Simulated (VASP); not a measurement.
Computed with PBE GGA, VASP's PBE PAW potentials (set 64) (plane waves; VASP).

VASP input:

### INCAR
```
ALGO=Normal
EDIFF=1E-7
ENCUT=600
GGA=PE
ISIF=2
ISMEAR=1
LASPH=.TRUE.
LCHARG=.FALSE.
LMAXMIX=4
LREAL=.FALSE.
LWAVE=.FALSE.
NELM=100
PREC=Accurate
SIGMA=0.1
SYSTEM=NbC
```

**POSCAR**
```
NbC
1
    0.0112065285     2.2413057009     2.2413057009
    2.2413057009     0.0112065285     2.2413057009
    2.2525122294     2.2525122294     0.0000000000
Nb C
1 1
Direct
  0.0000000000   0.0000000000   0.0000000000
  0.5000000000   0.5000000000   0.5000000000
```

### KPOINTS
```
K-points
0
gamma
 14 14 14
0 0 0
```

POTCAR, in this order: Nb_sv C (PBE.64 set). Program: vasp_std.

Output

File OUTCAR:
```
 ion  position               nearest neighbor table
   1  0.000  0.000  0.000-   2 2.24   2 2.24   2 2.24   2 2.24   2 2.24   2 2.24
   2  0.500  0.500  0.500-   1 2.24   1 2.24   1 2.24   1 2.24   1 2.24   1 2.24
  LATTYP: Found a body centered orthorhombic cell.
 ALAT       =     3.1538364950
 B/A-ratio  =     1.0100502513
 C/A-ratio  =     1.4213201632
 Subroutine PRICEL returns:
 Original cell was already a primitive cell.
 Subroutine GETGRP returns: Found  8 space group operations
The static configuration has the point symmetry D_2h.
The dynamic configuration has the point symmetry D_2h.
 Subroutine INISYM returns: Found  8 space group operations
 Subroutine IBZKPT returns following result:
 Found    428 irreducible k-points:

 Following reciprocal coordinates:
            Coordinates               Weight
  0.000000  0.000000  0.000000      1.000000
  0.071429  0.000000  0.000000      4.000000
  0.142857  0.000000  0.000000      4.000000
  0.214286 -0.000000  0.000000      4.000000
  0.285714 -0.000000  0.000000      4.000000
  0.357143  0.000000  0.000000      4.000000
  0.428571 -0.000000  0.000000      4.000000
  0.500000 -0.000000  0.000000      2.000000
  0.071429  0.071429  0.000000      2.000000
  0.142857  0.071429  0.000000      4.000000
  0.214286  0.071429  0.000000      4.000000
  0.285714  0.071429  0.000000      4.000000
  0.357143  0.071429  0.000000      4.000000
  0.428571  0.071429  0.000000      4.000000
  0.500000  0.071429  0.000000      4.000000
 -0.428571  0.071429  0.000000      4.000000
 -0.357143  0.071429  0.000000      4.000000
 -0.285714  0.071429  0.000000      4.000000
 -0.214286  0.071429  0.000000      4.000000
 -0.142857  0.071429  0.000000      4.000000
 -0.071429  0.071429  0.000000      2.000000
  0.142857  0.142857  0.000000      2.000000
...
```

### OSZICAR
```
       N       E                     dE             d eps       ncg     rms          rms(c)
DAV:   1     0.166942257684E+03    0.16694E+03   -0.10060E+04 10280   0.158E+03
DAV:   2    -0.129496334641E+02   -0.17989E+03   -0.17240E+03 11368   0.526E+02
DAV:   3    -0.236342632394E+02   -0.10685E+02   -0.10116E+02 14948   0.103E+02
DAV:   4    -0.242900501570E+02   -0.65579E+00   -0.64959E+00 15660   0.255E+01
DAV:   5    -0.243179689994E+02   -0.27919E-01   -0.27784E-01 15872   0.431E+00    0.130E+01
DAV:   6    -0.206844256557E+02    0.36335E+01   -0.19517E+01 16004   0.388E+01    0.389E+00
DAV:   7    -0.205500433746E+02    0.13438E+00   -0.79834E-01 14844   0.963E+00    0.229E+00
DAV:   8    -0.205477429625E+02    0.23004E-02   -0.12071E-01 13892   0.383E+00    0.652E-01
DAV:   9    -0.205450089105E+02    0.27341E-02   -0.23120E-02 14052   0.121E+00    0.309E-01
DAV:  10    -0.205453622509E+02   -0.35334E-03   -0.15204E-03 15708   0.487E-01    0.119E-01
DAV:  11    -0.205452675024E+02    0.94748E-04   -0.60478E-04 12640   0.182E-01    0.250E-02
DAV:  12    -0.205452672942E+02    0.20819E-06   -0.40691E-05 15688   0.966E-02    0.924E-03
DAV:  13    -0.205452668364E+02    0.45782E-06   -0.17515E-06 16104   0.131E-02    0.619E-03
DAV:  14    -0.205452669630E+02   -0.12658E-06   -0.63856E-07 12920   0.150E-02    0.619E-03
DAV:  15    -0.205452669163E+02    0.46622E-07   -0.50974E-08  7260   0.466E-03
   1 F= -.20545267E+02 E0= -.20545062E+02  d E =-.615020E-03
```

File OUTCAR:
```
------------------------ aborting loop because EDIFF is reached ----------------------------------------
  FORCE on cell =-STRESS in cart. coord.  units (eV):
  Direction    XX          YY          ZZ          XY          YZ          ZX
  --------------------------------------------------------------------------------------
  Total       -0.0073603     -0.0073603     -0.0179458     -0.2237233      0.0000000      0.0000000
  in kB       -0.5236980     -0.5236980     -1.2768797    -15.9183979      0.0000000      0.0000000
  external PRESSURE =      -0.7747586 kB  Pullay stress =       0.0000000 kB
  volume of cell :       22.52
      direct lattice vectors                 reciprocal lattice vectors
     0.011206529  2.241305701  2.241305701    -0.224205276  0.224205276  0.223084249
     2.241305701  0.011206529  2.241305701     0.224205276 -0.224205276  0.223084249
     2.252512229  2.252512229  0.000000000     0.221974378  0.221974378 -0.223084249
  FREE ENERGIE OF THE ION-ELECTRON SYSTEM (eV)
  ---------------------------------------------------
  free  energy   TOTEN  =       -20.5452669163 eV

  energy  without entropy=      -20.5446518964  energy(sigma->0) =      -20.54506191
```
(Selected blocks of OUTCAR.)

The compound is NbC in the rock salt structure. This cell was strained or had an atom moved on purpose. The electron count is odd and the run is not spin-polarised, which forces a metal.
